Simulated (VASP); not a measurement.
**VASP 6.6.1 run: KH**

INCAR

```
NELM = 120
EDIFF = 1E-7
LCHARG = .FALSE.
NSW = 0
GGA = AM
LWAVE = .FALSE.
PREC = Accurate
IBRION = -1
ISIF = 2
NBANDS = 12
ENCUT = 520
LREAL = .FALSE.
LASPH = .TRUE.
SIGMA = 0.02
ISMEAR = -1
```

KPOINTS

```
KPOINTS created by Atomic Simulation Environment
0
Gamma
2 2 2
0 0 0
```

POSCAR

```
K  H
 1.0000000000000000
     0.0015000000000000    2.7898999999999998    2.9125000000000001
     2.8513999999999999    0.0073000000000000    2.9066000000000001
     2.8632000000000000    2.7957999999999998   -0.0044000000000000
 K   H
   1   1
Cartesian
  2.8321971700000002  2.7580829899999997  0.0308776700000000
  2.8491007600000002  2.8963385399999999  2.9335990800000000
```

The recommended PBE PAW datasets give the neutral cell 10 valence electrons.

Command

```
mpirun -np 1 vasp_std
```

Predict the outcome of this run.

It converged. Results: gap between bands v and c on the k mesh 3.31 eV; least direct gap on the k mesh 3.32 eV; pressure 0.4 GPa; largest force 0.10 eV/Å. Band v is the last that the valence electrons fill when counted band by band, and c is the next.

OSZICAR

```
N       E                     dE             d eps       ncg     rms          rms(c)
DAV:   1     0.493792805785E+02    0.49379E+02   -0.45373E+03   192   0.728E+02
DAV:   2    -0.330874926272E+01   -0.52688E+02   -0.51674E+02   232   0.199E+02
DAV:   3    -0.502834897183E+01   -0.17196E+01   -0.17133E+01   272   0.294E+01
DAV:   4    -0.511477234616E+01   -0.86423E-01   -0.86402E-01   284   0.480E+00
DAV:   5    -0.511510962226E+01   -0.33728E-03   -0.33728E-03   256   0.399E-01    0.427E+00
DAV:   6    -0.461272244154E+01    0.50239E+00   -0.38016E-01   200   0.261E+00    0.310E+00
DAV:   7    -0.450399235951E+01    0.10873E+00   -0.39280E-01   196   0.238E+00    0.170E+00
DAV:   8    -0.452335066046E+01   -0.19358E-01   -0.25160E-02   200   0.113E+00    0.219E-01
DAV:   9    -0.452504307724E+01   -0.16924E-02   -0.28739E-03   224   0.281E-01    0.954E-02
DAV:  10    -0.452585797772E+01   -0.81490E-03   -0.83052E-04   216   0.146E-01    0.191E-02
DAV:  11    -0.452592548320E+01   -0.67505E-04   -0.10529E-04   224   0.587E-02    0.159E-02
DAV:  12    -0.452592635077E+01   -0.86757E-06   -0.62473E-06   304   0.151E-02    0.388E-03
DAV:  13    -0.452592699220E+01   -0.64143E-06   -0.10280E-06   212   0.531E-03    0.137E-03
DAV:  14    -0.452592715773E+01   -0.16553E-06   -0.44933E-07   220   0.376E-03    0.219E-04
DAV:  15    -0.452592717012E+01   -0.12389E-07   -0.17876E-08   168   0.659E-04
   1 F= -.45259272E+01 E0= -.45259272E+01  d E =-.442062E-11
```

On sound settings PBE gives a gap of 3.42 eV on its mesh and a pressure of 0.1 GPa for the intended cell.

Timing: the VASP run behind this (2 atoms in its input) took 12 s of wall time on one MPI rank of Intel Xeon Platinum 8488C. The host was shared with other jobs, which can slow a run.
